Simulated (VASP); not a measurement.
# Na3TeCl (Pm-3m) in VASP: a series of runs

Na3TeCl is run at these levels: PBEsol; tasks: single point.

Everything below comes from runs of VASP 6.6.1. Logs are shortened: lines on timing, memory, paths and dates and some standing lists are left out, and cuts for length are marked.

**1. The cell of the first run**

Symmetry: Pm-3m, No. 221, cubic system. The conventional cell has a = 5.746 Å, b = 5.746 Å, c = 5.746 Å, α = 90.00°, β = 90.00°, γ = 90.00°. Within 3.8 Å of Na (site symmetry 4/mmm) lie 2 Te at 2.87 Å. Within 5.3 Å of Cl (site symmetry m-3m) lie 12 Na at 4.06 Å and 8 Te at 4.98 Å. Within 3.8 Å of Te (site symmetry m-3m) lie 6 Na at 2.87 Å.

**2. Single point, PBEsol**

File INCAR:

```
SYSTEM = Na3TeCl
ALGO     = Normal         ! electronic algorithm
EDIFF    = 1E-7           ! SCF threshold, eV
ENCUT    = 520            ! plane-wave cutoff, eV
GGA      = PS             ! functional
ISIF     = 2              ! what is computed and relaxed
ISMEAR   = 0              ! smearing method
LASPH    = .TRUE.         ! aspherical terms in the spheres
LCHARG   = .FALSE.        ! write CHGCAR
LREAL    = .FALSE.        ! projectors in reciprocal space
LWAVE    = .FALSE.        ! write WAVECAR
NBANDS   = 25             ! bands
NELM     = 80             ! most SCF steps
PREC     = Accurate       ! precision mode
SIGMA    = 0.01           ! smearing width, eV
```

File KPOINTS:

```
k-points
0
G
  6 6 6
  0 0 0
```

File POSCAR:

```
Na3TeCl
1.0
    5.7464683903      0.0000000000      0.0000000000
    0.0000000000      5.7464683903      0.0000000000
    0.0000000000      0.0000000000      5.7464683903
Na Cl Te
3 1 1
Direct
    0.5000000000      0.0000000000      0.0000000000
    0.0000000000      0.0000000000      0.5000000000
    0.0000000000      0.5000000000      0.0000000000
    0.5000000000      0.5000000000      0.5000000000
    0.0000000000      0.0000000000      0.0000000000
```

Potentials or basis: VASP PAW PBE potentials, release 64 (Na_pv, Cl, Te).

The run is started by

```
$ cat potpaw_PBE.64/Na_pv/POTCAR potpaw_PBE.64/Cl/POTCAR potpaw_PBE.64/Te/POTCAR > POTCAR
$ mpirun -np 1 vasp_std > vasp.out
```

OUTCAR:

```text
SYSTEM = Na3TeCl
   EDIFF = 1E-7
   ENCUT = 520
   GGA = PS
   ISIF = 2
   ISMEAR = 0
   LASPH = .TRUE.
   LREAL = .FALSE.
   NELM = 80
   PREC = Accurate

 ion  position               nearest neighbor table
   1  0.500  0.000  0.000-   5 2.87   5 2.87
   2  0.000  0.000  0.500-   5 2.87   5 2.87
   3  0.000  0.500  0.000-   5 2.87   5 2.87
   4  0.500  0.500  0.500-
   5  0.000  0.000  0.000-   1 2.87   2 2.87   3 2.87   2 2.87   3 2.87   1 2.87

  LATTYP: Found a simple cubic cell.
 ALAT       =     5.7464683903

  Lattice vectors:

 A1 = (   5.7464683903,   0.0000000000,   0.0000000000)
 A2 = (   0.0000000000,   5.7464683903,   0.0000000000)
 A3 = (   0.0000000000,   0.0000000000,   5.7464683903)

Analysis of symmetry for initial positions (statically):
=====================================================================
 Subroutine PRICEL returns:
 Original cell was already a primitive cell.

 Routine SETGRP: Setting up the symmetry group for a
 simple cubic supercell.

 Subroutine GETGRP returns: Found 48 space group operations
 (whereof 48 operations were pure point group operations)
 out of a pool of 48 trial point group operations.

The static configuration has the point symmetry O_h .

Analysis of symmetry for dynamics (positions and initial velocities):
=====================================================================
 Subroutine PRICEL returns:
 Original cell was already a primitive cell.

 Routine SETGRP: Setting up the symmetry group for a
 simple cubic supercell.

 Subroutine GETGRP returns: Found 48 space group operations
 (whereof 48 operations were pure point group operations)
 out of a pool of 48 trial point group operations.

The dynamic configuration has the point symmetry O_h .

 Subroutine INISYM returns: Found 48 space group operations
 (whereof 48 operations are pure point group operations),
 and found     1 'primitive' translations

----------------------------------------------------------------------------------------

                                     Primitive cell

  volume of cell :     189.7593

  direct lattice vectors                    reciprocal lattice vectors
     5.746468390  0.000000000  0.000000000     0.174019925  0.000000000  0.000000000
     0.000000000  5.746468390  0.000000000     0.000000000  0.174019925  0.000000000
[... 86 lines left out ...]
   EDIFF  = 0.1E-06   stopping-criterion for ELM
   LREAL  =      F    real-space projection
   EDIFFG = 0.1E-05   stopping-criterion for IOM
   NSW    =      0    number of steps for IOM
   IBRION =     -1    ionic relax: 0-MD 1-quasi-New 2-CG
   NFREE  =      0    steps in history (QN), initial steepest desc. (CG)
   ISIF   =      2    stress and relaxation
   ISYM   =      2    0-nonsym 1-usesym 2-fastsym
   POTIM  = 0.5000    time-step for ionic-motion
   TEBEG  =    0.0;   TEEND  =   0.0 temperature during run
   PSTRESS=    0.0 pullay stress
   NELECT =      34.0000    total number of electrons
   NUPDOWN=      -1.0000    fix difference up-down
   EMIN   =  10.00;   EMAX   =-10.00  energy-range for DOS
   EFERMI =   0.00;   METHOD = LEGACY
   ISMEAR =     0;   SIGMA  =   0.01  broadening in eV -4-tet -1-fermi 0-gaus
   EFERMI_NEDOS =   21; number of points for ismear=-14 and -15
   IALGO  =     38    algorithm
   IMIX   =      4    mixing-type and parameters
     AMIX     =   0.40;   BMIX     =  1.00
     AMIX_MAG =   1.60;   BMIX_MAG =  1.00
  volume/ion in A,a.u.               =      37.95       256.11
  Fermi-wavevector in a.u.,A,eV,Ry     =   0.922926  1.744077 11.589334  0.851792
  Thomas-Fermi vector in A             =   2.048506
   LORBIT       =      0    0 simple, 1 ext, 2 COOP (PROOUT), +10 PAW based schemes
   GGA     = PS    functional components
   LHFCALC =     F    Hartree Fock is set to
   AEXX    =    0.0000 exact exchange contribution
   IVDW    =     0    specifies the selected vdW correction
   LEPSILON=     F    determine dielectric tensor
   LRPA    =     F    only Hartree local field effects (RPA)
 non-spin polarized calculation
 Gauss-broadening in eV      SIGMA  =   0.01
  energy-cutoff  :      520.00
  volume of cell :      189.76
 maximum number of plane-waves:      5137
 NGX is ok and might be reduce to    48
   NGX = 21   NGY = 21   NGZ = 21

 number of electron      33.9999995 magnetization

 Free energy of the ion-electron system (eV)
  ---------------------------------------------------
  ext. energy  EPLUGINS =         0.00000000
  ---------------------------------------------------
  free energy    TOTEN  =       -14.35110723 eV

  energy without entropy =      -14.35110723  energy(sigma->0) =      -14.35110723

 E-fermi :  -1.1014     XC(G=0):  -6.5083

 val. band max:       -1.1948859347   @ k =   0.0000   0.0000   0.0000
 cond. band min:       1.3517454227   @ k =   0.0000   0.0000   0.0000
 fundamental gap:      2.5466313573
 Fermi energy:        -1.1014190983

 k-point     1 :       0.0000    0.0000    0.0000
  band No.  band energies     occupation
      1     -23.8714      2.00000
      2     -23.8714      2.00000
      3     -23.8714      2.00000
      4     -23.8692      2.00000
      5     -23.8692      2.00000
      6     -23.8692      2.00000
[... 549 lines left out ...]
     24       6.1094      0.00000
     25       6.9623      0.00000

------------------------ aborting loop because EDIFF is reached ----------------------------------------

  FORCE on cell =-STRESS in cart. coord.  units (eV):
  Direction    XX          YY          ZZ          XY          YZ          ZX
  --------------------------------------------------------------------------------------
  -------------------------------------------------------------------------------------
  Total        0.0480383      0.0480383      0.0480383      0.0000000      0.0000000      0.0000000
  in kB        0.4055972      0.4055972      0.4055972      0.0000000      0.0000000      0.0000000
  external PRESSURE =       0.4055972 kB  Pullay stress =       0.0000000 kB

 VOLUME and BASIS-vectors are now :
 -----------------------------------------------------------------------------
  energy-cutoff  :      520.00
  volume of cell :      189.76
      direct lattice vectors                 reciprocal lattice vectors
     5.746468390  0.000000000  0.000000000     0.174019925  0.000000000  0.000000000
     0.000000000  5.746468390  0.000000000     0.000000000  0.174019925  0.000000000
     0.000000000  0.000000000  5.746468390     0.000000000  0.000000000  0.174019925

 POSITION                                       TOTAL-FORCE (eV/Angst)
 -----------------------------------------------------------------------------------
      2.87323      0.00000      0.00000         0.000000      0.000000      0.000000
      0.00000      0.00000      2.87323         0.000000      0.000000      0.000000
      0.00000      2.87323      0.00000         0.000000      0.000000      0.000000
      2.87323      2.87323      2.87323         0.000000      0.000000      0.000000
      0.00000      0.00000      0.00000         0.000000      0.000000      0.000000
 -----------------------------------------------------------------------------------
    total drift:                                0.000000      0.000000      0.000000

  FREE ENERGIE OF THE ION-ELECTRON SYSTEM (eV)
  ---------------------------------------------------
  free  energy   TOTEN  =       -14.3511072297 eV

  energy  without entropy=      -14.3511072297  energy(sigma->0) =      -14.35110723
```

stdout:

```text
POSCAR found type information on POSCAR NaClTe
 POSCAR found :  3 types and       5 ions
 scaLAPACK will be used
 -----------------------------------------------------------------------------
|                                                                             |
|                                                                             |
|     You enforced a specific xc type in the INCAR file but a different       |
|     I HOPE YOU KNOW WHAT YOU ARE DOING!                                     |
|                                                                             |
 -----------------------------------------------------------------------------

 LDA part: xc-table for (Slater+PW92), standard interpolation
 POSCAR, INCAR and KPOINTS ok, starting setup
 FFT: planning ... GRIDC
 FFT: planning ... GRID_SOFT
 FFT: planning ... GRID
 WAVECAR not read
 entering main loop
```

Wall time 2.3 min (1 thread of Intel Xeon Platinum 8375C at 2.90GHz (Ice Lake), shared host); peak memory 0.35 GiB.

Results:

| Property | Result |
| --- | --- |
| Free energy | -14.3511 eV |
| Pressure | 0.0 GPa |
| Band gap on the k mesh | 2.55 eV |

Levels at points of the mesh, in eV from the valence-band top:
```csv
k point,band 14,band 15,band 16,band 17,band 18,band 19,band 20,band 21
"(0.00, 0.00, 0.00)",-0.67,0.00,0.00,0.00,2.55,4.74,4.74,7.29
"(0.50, 0.00, 0.00)",-0.49,-0.49,-0.18,-0.18,4.09,4.86,5.61,6.18
"(0.50, 0.50, 0.00)",-0.47,-0.15,-0.15,-0.13,4.00,4.57,5.98,5.98
"(0.50, 0.50, 0.50)",-0.69,-0.63,-0.63,-0.63,4.94,4.94,4.94,6.84
```

Caveat: the PAW data sets were made with another functional, which shifts forces and pressure a little; spin-orbit coupling is left out, which moves the levels of the heavy elements. A k mesh can miss the band edges.

**3. Single point, PBEsol**

File INCAR:

```
PREC = Accurate
ENCUT = 520
EDIFF = 1E-6
ISMEAR = 0
SIGMA = 0.01
LREAL = False
LASPH = True
NELM = 100
ALGO = Normal
ISIF = 2
LWAVE = False
LCHARG = True
GGA = PS
LELF = True
LVHAR = True
NBANDS = 25
```

File KPOINTS:

```
regular mesh
0
Gamma
  6 6 6
```

File POSCAR:

```
Na3TeCl
1.0
    5.7464683900      0.0000000000      0.0000000000
    0.0000000000      8.1267335330      0.0000000000
    0.0000000000      4.0633667670      4.0633667670
Na Cl Te
3 1 1
Direct
    0.0000000000      0.0000000000      0.5000000000
    0.5000000000      0.0000000000      0.0000000000
    0.0000000000      0.5000000000      0.5000000000
    0.5000000000      0.5000000000      0.0000000000
    0.0000000000      0.0000000000      0.0000000000
```

Potentials or basis: VASP PAW PBE potentials, release 64 (Na_pv, Cl, Te).

The run is started by

```
$ cat potpaw_PBE.64/Na_pv/POTCAR potpaw_PBE.64/Cl/POTCAR potpaw_PBE.64/Te/POTCAR > POTCAR
$ mpirun -np 1 vasp_std > vasp.out
```

OUTCAR:

```text
PREC = Accurate
   ENCUT = 520
   EDIFF = 1E-6
   ISMEAR = 0
   LREAL = False
   LASPH = True
   NELM = 100
   ISIF = 2
   GGA = PS

 ion  position               nearest neighbor table
   1  0.000  0.000  0.500-   5 2.87   5 2.87
   2  0.500  0.000  0.000-   5 2.87   5 2.87
   3  0.000  0.500  0.500-   5 2.87   5 2.87
   4  0.500  0.500  0.000-
   5  0.000  0.000  0.000-   2 2.87   2 2.87   3 2.87   3 2.87   1 2.87   1 2.87

  LATTYP: Found a simple cubic cell.
 ALAT       =     5.7464683900

  Lattice vectors:

 A1 = (   5.7464683900,   0.0000000000,   0.0000000000)
 A2 = (   0.0000000000,   4.0633667660,  -4.0633667670)
 A3 = (   0.0000000000,   4.0633667670,   4.0633667670)

Analysis of symmetry for initial positions (statically):
=====================================================================
 Subroutine PRICEL returns:
 Original cell was already a primitive cell.

 Routine SETGRP: Setting up the symmetry group for a
 simple cubic supercell.

 Subroutine GETGRP returns: Found 48 space group operations
 (whereof 48 operations were pure point group operations)
 out of a pool of 48 trial point group operations.

The static configuration has the point symmetry O_h .

Analysis of symmetry for dynamics (positions and initial velocities):
=====================================================================
 Subroutine PRICEL returns:
 Original cell was already a primitive cell.

 Routine SETGRP: Setting up the symmetry group for a
 simple cubic supercell.

 Subroutine GETGRP returns: Found 48 space group operations
 (whereof 48 operations were pure point group operations)
 out of a pool of 48 trial point group operations.

The dynamic configuration has the point symmetry O_h .
[... 115 lines left out ...]
   ISMEAR =     0;   SIGMA  =   0.01  broadening in eV -4-tet -1-fermi 0-gaus
   EFERMI_NEDOS =   21; number of points for ismear=-14 and -15
   IALGO  =     38    algorithm
   IMIX   =      4    mixing-type and parameters
     AMIX     =   0.40;   BMIX     =  1.00
     AMIX_MAG =   1.60;   BMIX_MAG =  1.00
  volume/ion in A,a.u.               =      37.95       256.11
  Fermi-wavevector in a.u.,A,eV,Ry     =   0.922926  1.744077 11.589334  0.851792
  Thomas-Fermi vector in A             =   2.048506
   LORBIT       =      0    0 simple, 1 ext, 2 COOP (PROOUT), +10 PAW based schemes
   GGA     = PS    functional components
   LHFCALC =     F    Hartree Fock is set to
   AEXX    =    0.0000 exact exchange contribution
   IVDW    =     0    specifies the selected vdW correction
   LEPSILON=     F    determine dielectric tensor
   LRPA    =     F    only Hartree local field effects (RPA)
 non-spin polarized calculation
 Gauss-broadening in eV      SIGMA  =   0.01
  energy-cutoff  :      520.00
  volume of cell :      189.76
 maximum number of plane-waves:      5137
 NGX is ok and might be reduce to    48
   NGX = 21   NGY = 31   NGZ = 21

 number of electron      34.0000000 magnetization

 Free energy of the ion-electron system (eV)
  ---------------------------------------------------
  ext. energy  EPLUGINS =         0.00000000
  ---------------------------------------------------
  free energy    TOTEN  =       -14.35113560 eV

  energy without entropy =      -14.35113560  energy(sigma->0) =      -14.35113560

 E-fermi :  -1.1014     XC(G=0):  -6.5083

 val. band max:       -1.1948294204   @ k =   0.0000   0.0000   0.0000
 cond. band min:       1.3517347181   @ k =   0.0000   0.0000   0.0000
 fundamental gap:      2.5465641385
 Fermi energy:        -1.1014161349

 k-point     1 :       0.0000    0.0000    0.0000
  band No.  band energies     occupation
      1     -23.8714      2.00000
      2     -23.8714      2.00000
      3     -23.8714      2.00000
      4     -23.8693      2.00000
      5     -23.8693      2.00000
      6     -23.8693      2.00000
[... 549 lines left out ...]
     24       6.1095      0.00000
     25       6.9623      0.00000

------------------------ aborting loop because EDIFF is reached ----------------------------------------

  FORCE on cell =-STRESS in cart. coord.  units (eV):
  Direction    XX          YY          ZZ          XY          YZ          ZX
  --------------------------------------------------------------------------------------
  -------------------------------------------------------------------------------------
  Total        0.0476286      0.0476286      0.0476286     -0.0000000      0.0000000     -0.0000000
  in kB        0.4021380      0.4021380      0.4021380     -0.0000000      0.0000000     -0.0000000
  external PRESSURE =       0.4021380 kB  Pullay stress =       0.0000000 kB

 VOLUME and BASIS-vectors are now :
 -----------------------------------------------------------------------------
  energy-cutoff  :      520.00
  volume of cell :      189.76
      direct lattice vectors                 reciprocal lattice vectors
     5.746468390  0.000000000  0.000000000     0.174019925  0.000000000  0.000000000
     0.000000000  8.126733533  0.000000000     0.000000000  0.123050669 -0.123050669
     0.000000000  4.063366767  4.063366767     0.000000000  0.000000000  0.246101338

 POSITION                                       TOTAL-FORCE (eV/Angst)
 -----------------------------------------------------------------------------------
      0.00000      2.03168      2.03168         0.000000     -0.000000      0.000000
      2.87323      0.00000      0.00000         0.000000      0.000000      0.000000
      0.00000      6.09505      2.03168         0.000000      0.000000      0.000000
      2.87323      4.06337      0.00000         0.000000      0.000000      0.000000
      0.00000      0.00000      0.00000         0.000000      0.000000      0.000000
 -----------------------------------------------------------------------------------
    total drift:                                0.000000      0.000000      0.000000

  FREE ENERGIE OF THE ION-ELECTRON SYSTEM (eV)
  ---------------------------------------------------
  free  energy   TOTEN  =       -14.3511356018 eV

  energy  without entropy=      -14.3511356018  energy(sigma->0) =      -14.35113560
```

Run time: 2.5 min. Hardware: 1 thread of Intel Xeon Platinum 8375C at 2.90GHz (Ice Lake), shared host; peak memory 0.4 GiB.

Results:

```
Free energy            : -14.3511 eV
Pressure               : 0.0 GPa
Band gap on the k mesh : 2.55 eV
```

Caveat: the PAW data sets were made with another functional, which shifts forces and pressure a little; spin-orbit coupling is left out, which moves the levels of the heavy elements. A k mesh can miss the band edges.
